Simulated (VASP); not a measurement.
These are r2SCAN meta-GGA, VASP's PBE PAW potentials (set 64) (plane waves; VASP) values and carry that method's errors.

VASP ran on this input.

INCAR:
```
LCHARG = .FALSE.
LMAXMIX = 4   ! l cut-off of mixed one-centre charges
METAGGA = R2SCAN
LREAL = .FALSE.
NEDOS = 601   ! DOS grid
LMIXTAU = .TRUE.
LORBIT = 11   ! lm-projected
LWAVE = .FALSE.
ALGO = Normal
NELM = 100
ISIF = 2
LASPH = .TRUE.
ENCUT = 400
SYSTEM = ZrS2
EDIFF = 1E-7
PREC = Accurate
LEFG = .TRUE.
ISMEAR = -5
```

### KPOINTS_OPT
```
k-points along high-symmetry lines
6
Line-mode
Reciprocal
  0.000000   0.000000   0.000000 ! GAMMA
  0.500000  -0.000000   0.000000 ! M

  0.500000  -0.000000   0.000000 ! M
  0.333333   0.333333   0.000000 ! K

  0.333333   0.333333   0.000000 ! K
  0.000000   0.000000   0.000000 ! GAMMA

  0.000000   0.000000   0.000000 ! GAMMA
  0.000000   0.000000   0.500000 ! A

  0.000000   0.000000   0.500000 ! A
  0.500000  -0.000000   0.500000 ! L

  0.500000  -0.000000   0.500000 ! L
  0.333333   0.333333   0.500000 ! H

  0.333333   0.333333   0.500000 ! H
  0.000000   0.000000   0.500000 ! A

  0.500000  -0.000000   0.500000 ! L
  0.500000  -0.000000   0.000000 ! M

  0.333333   0.333333   0.500000 ! H
  0.333333   0.333333   0.000000 ! K
```

POSCAR:
```
ZrS2
6.0416150
  0.3054252927  -0.5290121286   0.0000000000
  0.3054252927   0.5290121286   0.0000000000
  0.0000000000   0.0000000000   1.0000000333
Zr S
1 2
Cart
  0.0000000000   0.0000000000   0.0000000000
  0.3054252927   0.1763377289   0.2378530988
  0.3054252927  -0.1763377289   0.7621469345
```

**KPOINTS**
```
Automatic mesh
0
gamma
8 8 4
```

POTCAR, in this order: Zr_sv S (PBE.64 set). Program: vasp_std.

Output of the run:

File OSZICAR:
```
       N       E                     dE             d eps       ncg     rms          rms(c)
DAV:   1     0.125452241092E+03    0.12545E+03   -0.10804E+04  1120   0.116E+03
DAV:   2    -0.452769299619E+02   -0.17073E+03   -0.16956E+03  1480   0.293E+02
DAV:   3    -0.541708414343E+02   -0.88939E+01   -0.88751E+01  2032   0.624E+01
DAV:   4    -0.543619888280E+02   -0.19115E+00   -0.19110E+00  1560   0.831E+00
DAV:   5    -0.543672968203E+02   -0.53080E-02   -0.53077E-02  1808   0.107E+00    0.180E+01
DAV:   6    -0.465863160306E+02    0.77810E+01   -0.95703E+00  1552   0.223E+01    0.884E+00
DAV:   7    -0.432221230409E+02    0.33642E+01   -0.20257E+00  1328   0.104E+01    0.283E+00
DAV:   8    -0.436374451696E+02   -0.41532E+00   -0.22941E+00  1400   0.998E+00    0.314E+00
DAV:   9    -0.444348865080E+02   -0.79744E+00   -0.19902E-01  1176   0.403E+00    0.158E+00
DAV:  10    -0.441497694025E+02    0.28512E+00   -0.52071E-01  1216   0.603E+00    0.668E-01
DAV:  11    -0.441550687075E+02   -0.52993E-02   -0.18233E-02  1504   0.119E+00    0.322E-01
DAV:  12    -0.441497911808E+02    0.52775E-02   -0.56457E-03  1472   0.517E-01    0.304E-01
DAV:  13    -0.441602592454E+02   -0.10468E-01   -0.10324E-02  1168   0.934E-01    0.108E-01
DAV:  14    -0.441609915935E+02   -0.73235E-03   -0.15949E-03  1224   0.429E-01    0.654E-02
DAV:  15    -0.441611959308E+02   -0.20434E-03   -0.92173E-04  1272   0.313E-01    0.270E-02
DAV:  16    -0.441615111913E+02   -0.31526E-03   -0.50664E-04  1216   0.207E-01    0.312E-02
DAV:  17    -0.441615925535E+02   -0.81362E-04   -0.42391E-05  1384   0.566E-02    0.978E-03
DAV:  18    -0.441615587654E+02    0.33788E-04   -0.16752E-05  1456   0.283E-02    0.443E-03
DAV:  19    -0.441615563798E+02    0.23856E-05   -0.21549E-06  1232   0.164E-02    0.309E-03
DAV:  20    -0.441615469665E+02    0.94133E-05   -0.37113E-07  1456   0.619E-03    0.191E-03
DAV:  21    -0.441615458751E+02    0.10914E-05   -0.27238E-08   848   0.181E-03    0.159E-03
DAV:  22    -0.441615463119E+02   -0.43685E-06   -0.15895E-08   752   0.871E-04    0.859E-04
DAV:  23    -0.441615449242E+02    0.13877E-05   -0.10352E-07   672   0.252E-03    0.539E-04
DAV:  24    -0.441615445802E+02    0.34401E-06   -0.11097E-08   656   0.934E-04    0.397E-04
DAV:  25    -0.441615444279E+02    0.15229E-06   -0.17857E-09   632   0.283E-04    0.294E-04
DAV:  26    -0.441615445859E+02   -0.15798E-06   -0.83864E-10   632   0.219E-04    0.158E-04
DAV:  27    -0.441615446845E+02   -0.98637E-07   -0.12621E-09   608   0.298E-04
   1 F= -.44161545E+02 E0= -.44161545E+02  d E =0.000000E+00
       N       E                     dE             ncg
       N       E                     dE             ncg
```

### OUTCAR
```
------------------------ aborting loop because EDIFF is reached ----------------------------------------
  FORCE on cell =-STRESS in cart. coord.  units (eV):
  Direction    XX          YY          ZZ          XY          YZ          ZX
  --------------------------------------------------------------------------------------
  Total       -0.0277803     -0.0277803      0.0216393      0.0000000      0.0000000     -0.0000000
  in kB       -0.6245802     -0.6245803      0.4865132      0.0000000      0.0000000     -0.0000000
  external PRESSURE =      -0.2542158 kB  Pullay stress =       0.0000000 kB
  volume of cell :       71.26
      direct lattice vectors                 reciprocal lattice vectors
     1.845262030 -3.196087612  0.000000000     0.270964227 -0.156441268  0.000000000
     1.845262030  3.196087612  0.000000000     0.270964227  0.156441268  0.000000000
     0.000000000  0.000000000  6.041615201     0.000000000  0.000000000  0.165518651
 POSITION                                       TOTAL-FORCE (eV/Angst)
 -----------------------------------------------------------------------------------
      0.00000      0.00000      0.00000         0.000000      0.000000      0.000000
      1.84526      1.06536      1.43702        -0.000000      0.000000     -0.008862
      1.84526     -1.06536      4.60460         0.000000     -0.000000      0.008862
 -----------------------------------------------------------------------------------
    total drift:                                0.000000     -0.000000      0.000000
  FREE ENERGIE OF THE ION-ELECTRON SYSTEM (eV)
  ---------------------------------------------------
  free  energy   TOTEN  =       -44.1615446845 eV

  energy  without entropy=      -44.1615446845  energy(sigma->0) =      -44.16154468

 total charge

# of ion       s       p       d       tot
------------------------------------------
    1        2.165   6.024   1.368   9.556
    2        1.333   2.444   0.000   3.777
    3        1.333   2.444   0.000   3.777
--------------------------------------------------
tot          4.831  10.912   1.368  17.111

 Electric field gradients after diagonalization (V/A^2)
 (convention: |V_zz| > |V_xx| > |V_yy|)
----------------------------------------------------------------------
 ion       V_xx      V_yy      V_zz     asymmetry (V_yy - V_xx)/ V_zz
----------------------------------------------------------------------
   1       2.254     2.254    -4.508       0.000
   2       0.744     0.741    -1.485       0.002
   3       0.744     0.741    -1.485       0.002
```
(Selected blocks of OUTCAR.)

**OUTCAR**
```
 val. band max:        3.9014436804   @ k =   0.1250  -0.0000   0.0000

 cond. band min:       5.2423946872   @ k =   0.5000  -0.0000   0.5000


 Fermi energy:         3.9675741937

 k-point     1 :       0.0000    0.0000    0.0000
  band No.  band energies     occupation
      1     -46.7447      2.00000
      2     -24.0966      2.00000
      3     -23.9442      2.00000
      4     -23.9442      2.00000
      5      -9.2132      2.00000
      6      -7.7651      2.00000
      7      -0.3889      2.00000
      8       1.0177      2.00000
      9       1.0177      2.00000
     10       3.7939      2.00000
     11       3.7939      2.00000
     12       3.8503      2.00000
     13       5.8111      0.00000
     14       5.8111      0.00000
     15       6.7064      0.00000
     16       9.2551      0.00000

 k-point     2 :       0.1250   -0.0000    0.0000
  band No.  band energies     occupation
      1     -46.7420      2.00000
      2     -24.0881      2.00000
      3     -23.9827      2.00000
      4     -23.9524      2.00000
      5      -9.0530      2.00000
      6      -7.8081      2.00000
      7      -0.1758      2.00000
      8       0.8739      2.00000
      9       1.1114      2.00000
     10       2.8939      2.00000
     11       3.4164      2.00000
     12       3.9014      2.00000
     13       5.9066      0.00000
     14       6.2761      0.00000
     15       6.8614      0.00000
     16       8.8852      0.00000

 k-point     3 :       0.2500   -0.0000    0.0000
  band No.  band energies     occupation
      1     -46.7354      2.00000
      2     -24.0779      2.00000
      3     -24.0637      2.00000
      4     -23.9720      2.00000
      5      -8.6517      2.00000
      6      -7.9008      2.00000
      7       0.3242      2.00000
      8       0.7732      2.00000
      9       1.2954      2.00000
     10       1.4366      2.00000
     11       2.9021      2.00000
     12       3.5398      2.00000
     13       5.7290      0.00000
...
```

The path is coarsely sampled, so an indirect gap can come out somewhat too large.

The compound is ZrS2 in the 1T layered structure. It was relaxed first, which changed the volume by +6 %.
